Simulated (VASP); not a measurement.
# LiW3 (Pm-3m) in VASP: single point with PBE

Aim: the single point of LiW3 with PBE.

Everything below comes from runs of VASP 6.6.1. Logs are shortened: lines on timing, memory, paths and dates and some standing lists are left out, and cuts for length are marked.

**1. The crystal as given**

It takes space group Pm-3m (No. 221, cubic). The conventional cell has a = 3.889 Å, b = 3.889 Å, c = 3.889 Å, α = 90.00°, β = 90.00°, γ = 90.00°. Li (site symmetry m-3m) has 12 W at 2.75 Å as nearest neighbours. Around W (site symmetry 4/mmm) lie 4 Li at 2.75 Å and 8 W at 2.75 Å.

The cell was built by a generator and needn't be a form met in nature.

**2. Single point, PBE**

File INCAR:

```
ALGO = Normal
EDIFF = 1E-7
ENCUT = 520
GGA = PE
ISIF = 2
ISMEAR = 0
LASPH = True
LCHARG = False
LREAL = False
LWAVE = False
NBANDS = 30
NELM = 80
PREC = Accurate
SIGMA = 0.1
```

File KPOINTS:

```
k-points
0
Gamma
  6 6 6
```

File POSCAR:

```
LiW3
1.0
    3.8885409613      0.0000000000      0.0000000000
    0.0000000000      3.8885409613      0.0000000000
    0.0000000000      0.0000000000      3.8885409613
Li W
1 3
Direct
    0.0000000000      0.0000000000      0.0000000000
    0.0000000000      0.5000000000      0.5000000000
    0.5000000000      0.0000000000      0.5000000000
    0.5000000000      0.5000000000      0.0000000000
```

Potentials or basis: VASP PAW PBE potentials, release 64 (Li_sv, W_sv).

Command:

```console
$ cat potpaw_PBE.64/Li_sv/POTCAR potpaw_PBE.64/W_sv/POTCAR > POTCAR
$ mpirun -np 1 vasp_std > vasp.out
```

OUTCAR:

```text
EDIFF = 1E-7
   ENCUT = 520
   GGA = PE
   ISIF = 2
   ISMEAR = 0
   LASPH = True
   LREAL = False
   NELM = 80
   PREC = Accurate

 ion  position               nearest neighbor table
   1  0.000  0.000  0.000-   2 2.75   3 2.75   4 2.75   2 2.75   3 2.75   2 2.75   4 2.75   2 2.75
                             3 2.75   4 2.75   3 2.75   4 2.75
   2  0.000  0.500  0.500-   1 2.75   3 2.75   4 2.75   1 2.75   4 2.75   1 2.75   3 2.75   1 2.75
                             3 2.75   4 2.75   4 2.75   3 2.75
   3  0.500  0.000  0.500-   1 2.75   2 2.75   4 2.75   1 2.75   4 2.75   2 2.75   4 2.75   4 2.75
                             1 2.75   2 2.75   1 2.75   2 2.75
   4  0.500  0.500  0.000-   1 2.75   2 2.75   3 2.75   2 2.75   3 2.75   1 2.75   3 2.75   3 2.75
                             1 2.75   2 2.75   2 2.75   1 2.75

  LATTYP: Found a simple cubic cell.
 ALAT       =     3.8885409613

  Lattice vectors:

 A1 = (   3.8885409613,   0.0000000000,   0.0000000000)
 A2 = (   0.0000000000,   3.8885409613,   0.0000000000)
 A3 = (   0.0000000000,   0.0000000000,   3.8885409613)

Analysis of symmetry for initial positions (statically):
=====================================================================
 Subroutine PRICEL returns:
 Original cell was already a primitive cell.

 Routine SETGRP: Setting up the symmetry group for a
 simple cubic supercell.

 Subroutine GETGRP returns: Found 48 space group operations
 (whereof 48 operations were pure point group operations)
 out of a pool of 48 trial point group operations.

The static configuration has the point symmetry O_h .

Analysis of symmetry for dynamics (positions and initial velocities):
=====================================================================
 Subroutine PRICEL returns:
 Original cell was already a primitive cell.

 Routine SETGRP: Setting up the symmetry group for a
 simple cubic supercell.

 Subroutine GETGRP returns: Found 48 space group operations
 (whereof 48 operations were pure point group operations)
 out of a pool of 48 trial point group operations.

The dynamic configuration has the point symmetry O_h .

 Subroutine INISYM returns: Found 48 space group operations
 (whereof 48 operations are pure point group operations),
 and found     1 'primitive' translations

----------------------------------------------------------------------------------------

                                     Primitive cell

  volume of cell :      58.7977

  direct lattice vectors                    reciprocal lattice vectors
     3.888540961  0.000000000  0.000000000     0.257165865  0.000000000  0.000000000
     0.000000000  3.888540961  0.000000000     0.000000000  0.257165865  0.000000000
     0.000000000  0.000000000  3.888540961     0.000000000  0.000000000  0.257165865

  length of vectors
     3.888540961  3.888540961  3.888540961     0.257165865  0.257165865  0.257165865

  position of ions in fractional coordinates (direct lattice)
     0.000000000  0.000000000  0.000000000
     0.000000000  0.500000000  0.500000000
     0.500000000  0.000000000  0.500000000
     0.500000000  0.500000000  0.000000000

  ion indices of the primitive-cell ions
   primitive index   ion index
                 1           1
                 2           2
                 3           3
                 4           4

----------------------------------------------------------------------------------------

 KPOINTS: k-points

Automatic generation of k-mesh.
 Grid dimensions read from file:
 generate k-points for:    6    6    6

 Generating k-lattice:

  Cartesian coordinates                     Fractional coordinates (reciprocal lattice)
     0.042860978  0.000000000  0.000000000     0.166666667  0.000000000  0.000000000
     0.000000000  0.042860978  0.000000000     0.000000000  0.166666667  0.000000000
     0.000000000  0.000000000  0.042860978     0.000000000  0.000000000  0.166666667

  Length of vectors
     0.042860978  0.042860978  0.042860978

  Shift w.r.t. Gamma in fractional coordinates (k-lattice)
     0.000000000  0.000000000  0.000000000

 Subroutine IBZKPT returns following result:
 ===========================================

 Found     20 irreducible k-points:

 Following reciprocal coordinates:
            Coordinates               Weight
  0.000000  0.000000  0.000000      1.000000
  0.166667  0.000000  0.000000      6.000000
  0.333333  0.000000  0.000000      6.000000
  0.500000  0.000000  0.000000      3.000000
  0.166667  0.166667  0.000000     12.000000
  0.333333  0.166667  0.000000     24.000000
[... 12 lines left out ...]
  0.500000  0.500000  0.333333      6.000000
  0.500000  0.500000  0.500000      1.000000
   k-points           NKPTS =     20   k-points in BZ     NKDIM =     20   number of bands    NBANDS=     30
   number of dos      NEDOS =    301   number of ions     NIONS =      4
   total plane-waves  NPLWV =  27000
   dimension x,y,z NGX =    30 NGY =   30 NGZ =   30
   dimension x,y,z NGXF=    60 NGYF=   60 NGZF=   60
   ions per type =               1   3
   NGX,Y,Z   is equivalent  to a cutoff of  12.83, 12.83, 12.83 a.u.
   NGXF,Y,Z  is equivalent  to a cutoff of  25.65, 25.65, 25.65 a.u.
 SYSTEM =  unknown system
   PREC   = accura    normal or accurate (medium, high low for compatibility)
   ISTART =      0    job   : 0-new  1-cont  2-samecut
   ICHARG =      2    charge: 1-file 2-atom 10-const
   ISPIN  =      1    spin polarized calculation?
   LNONCOLLINEAR =      F non collinear calculations
   LSORBIT =      F    spin-orbit coupling
   LASPH  =      T    aspherical Exc in radial PAW
   ENCUT  =  520.0 eV  38.22 Ry    6.18 a.u.   7.23  7.23  7.23*2*pi/ulx,y,z
   NELM   =     80;   NELMIN=  2; NELMDL= -5     # of ELM steps
   EDIFF  = 0.1E-06   stopping-criterion for ELM
   LREAL  =      F    real-space projection
   EDIFFG = 0.1E-05   stopping-criterion for IOM
   NSW    =      0    number of steps for IOM
   IBRION =     -1    ionic relax: 0-MD 1-quasi-New 2-CG
   NFREE  =      0    steps in history (QN), initial steepest desc. (CG)
   ISIF   =      2    stress and relaxation
   ISYM   =      2    0-nonsym 1-usesym 2-fastsym
   POTIM  = 0.5000    time-step for ionic-motion
   TEBEG  =    0.0;   TEEND  =   0.0 temperature during run
   PSTRESS=    0.0 pullay stress
   NELECT =      45.0000    total number of electrons
   NUPDOWN=      -1.0000    fix difference up-down
   EMIN   =  10.00;   EMAX   =-10.00  energy-range for DOS
   EFERMI =   0.00;   METHOD = LEGACY
   ISMEAR =     0;   SIGMA  =   0.10  broadening in eV -4-tet -1-fermi 0-gaus
   EFERMI_NEDOS =   21; number of points for ismear=-14 and -15
   IALGO  =     38    algorithm
   IMIX   =      4    mixing-type and parameters
     AMIX     =   0.40;   BMIX     =  1.00
     AMIX_MAG =   1.60;   BMIX_MAG =  1.00
  volume/ion in A,a.u.               =      14.70        99.20
  Fermi-wavevector in a.u.,A,eV,Ry     =   1.497473  2.829814 30.510048  2.242425
  Thomas-Fermi vector in A             =   2.609356
   LORBIT       =      0    0 simple, 1 ext, 2 COOP (PROOUT), +10 PAW based schemes
   GGA     = PE    functional components
   LHFCALC =     F    Hartree Fock is set to
   AEXX    =    0.0000 exact exchange contribution
   IVDW    =     0    specifies the selected vdW correction
   LEPSILON=     F    determine dielectric tensor
   LRPA    =     F    only Hartree local field effects (RPA)
 non-spin polarized calculation
 Gauss-broadening in eV      SIGMA  =   0.10
  energy-cutoff  :      520.00
  volume of cell :       58.80
 maximum number of plane-waves:      1622
 NGX is ok and might be reduce to    30
   NGX = 15   NGY = 15   NGZ = 15

 number of electron      45.0000001 magnetization

 Free energy of the ion-electron system (eV)
  ---------------------------------------------------
  ext. energy  EPLUGINS =         0.00000000
  ---------------------------------------------------
  free energy    TOTEN  =       -38.75368995 eV

  energy without entropy =      -38.74191683  energy(sigma->0) =      -38.74780339

 E-fermi :   9.2295     XC(G=0): -12.7305

 val. band max:        9.2002758214   @ k =   0.1667   0.1667   0.0000
 cond. band min:       9.2469340945   @ k =   0.5000   0.1667   0.0000
 fundamental gap:      0.0466582731
 Fermi energy:         9.2294501102

 k-point     1 :       0.0000    0.0000    0.0000
  band No.  band energies     occupation
      1     -64.4767      2.00000
      2     -64.3071      2.00000
      3     -64.3071      2.00000
      4     -34.9249      2.00000
      5     -29.1750      2.00000
      6     -29.1750      2.00000
[... 22 lines left out ...]
     29      14.9904      0.00000
     30      15.8489      0.00000

 k-point     2 :       0.1667    0.0000    0.0000
  band No.  band energies     occupation
      1     -64.4667      2.00000
      2     -64.3172      2.00000
      3     -64.3071      2.00000
      4     -34.9254      2.00000
      5     -29.1359      2.00000
      6     -29.1359      2.00000
[... 22 lines left out ...]
     29      14.2857      0.00000
     30      15.7360      0.00000

 k-point     3 :       0.3333    0.0000    0.0000
  band No.  band energies     occupation
      1     -64.4409      2.00000
      2     -64.3430      2.00000
      3     -64.3069      2.00000
      4     -34.9264      2.00000
      5     -29.0413      2.00000
      6     -29.0413      2.00000
[... 22 lines left out ...]
     29      13.5020      0.00000
     30      15.8559      0.00000

 k-point     4 :       0.5000    0.0000    0.0000
  band No.  band energies     occupation
      1     -64.4204      2.00000
      2     -64.3638      2.00000
      3     -64.3068      2.00000
      4     -34.9270      2.00000
      5     -28.9786      2.00000
      6     -28.9786      2.00000
[... 484 lines left out ...]
     29      12.4387      0.00000
     30      14.7029      0.00000

 k-point    19 :       0.5000    0.5000    0.3333
  band No.  band energies     occupation
      1     -64.3630      2.00000
      2     -64.3630      2.00000
      3     -64.3630      2.00000
      4     -34.9246      2.00000
      5     -29.4673      2.00000
      6     -29.0779      2.00000
[... 22 lines left out ...]
     29      12.1576      0.00000
     30      14.3343      0.00000

 k-point    20 :       0.5000    0.5000    0.5000
  band No.  band energies     occupation
      1     -64.3628      2.00000
      2     -64.3628      2.00000
      3     -64.3628      2.00000
      4     -34.9239      2.00000
      5     -29.5457      2.00000
      6     -29.0786      2.00000
[... 22 lines left out ...]
     29      12.0258      0.00000
     30      15.0089      0.00000

------------------------ aborting loop because EDIFF is reached ----------------------------------------

  FORCE on cell =-STRESS in cart. coord.  units (eV):
  Direction    XX          YY          ZZ          XY          YZ          ZX
  --------------------------------------------------------------------------------------
  -------------------------------------------------------------------------------------
  Total        2.7738663      2.7738663      2.7738663     -0.0000000      0.0000000     -0.0000000
  in kB       75.5850786     75.5850786     75.5850786     -0.0000000      0.0000000     -0.0000000
  external PRESSURE =      75.5850786 kB  Pullay stress =       0.0000000 kB

 VOLUME and BASIS-vectors are now :
 -----------------------------------------------------------------------------
  energy-cutoff  :      520.00
  volume of cell :       58.80
      direct lattice vectors                 reciprocal lattice vectors
     3.888540961  0.000000000  0.000000000     0.257165865  0.000000000  0.000000000
     0.000000000  3.888540961  0.000000000     0.000000000  0.257165865  0.000000000
     0.000000000  0.000000000  3.888540961     0.000000000  0.000000000  0.257165865

 POSITION                                       TOTAL-FORCE (eV/Angst)
 -----------------------------------------------------------------------------------
      0.00000      0.00000      0.00000         0.000000      0.000000      0.000000
      0.00000      1.94427      1.94427         0.000000      0.000000      0.000000
      1.94427      0.00000      1.94427         0.000000      0.000000      0.000000
      1.94427      1.94427      0.00000         0.000000      0.000000      0.000000
 -----------------------------------------------------------------------------------
    total drift:                                0.000000      0.000000     -0.000000

  FREE ENERGIE OF THE ION-ELECTRON SYSTEM (eV)
  ---------------------------------------------------
  free  energy   TOTEN  =       -38.7536899509 eV

  energy  without entropy=      -38.7419168279  energy(sigma->0) =      -38.74780339
```

Wall time 19 s (1 thread of Intel Xeon Platinum 8488C (Sapphire Rapids), shared host); peak memory 0.18 GiB.

Results:

| Item | Value |
| --- | --- |
| Free energy | -38.7537 eV |
| Band gap on the k mesh | none (metal or under the smearing width) |

Caveat: the cutoff is under 1.25 times the usual one of these potentials, so pressure, stress and relaxed cells hold a basis-set (Pulay) error.
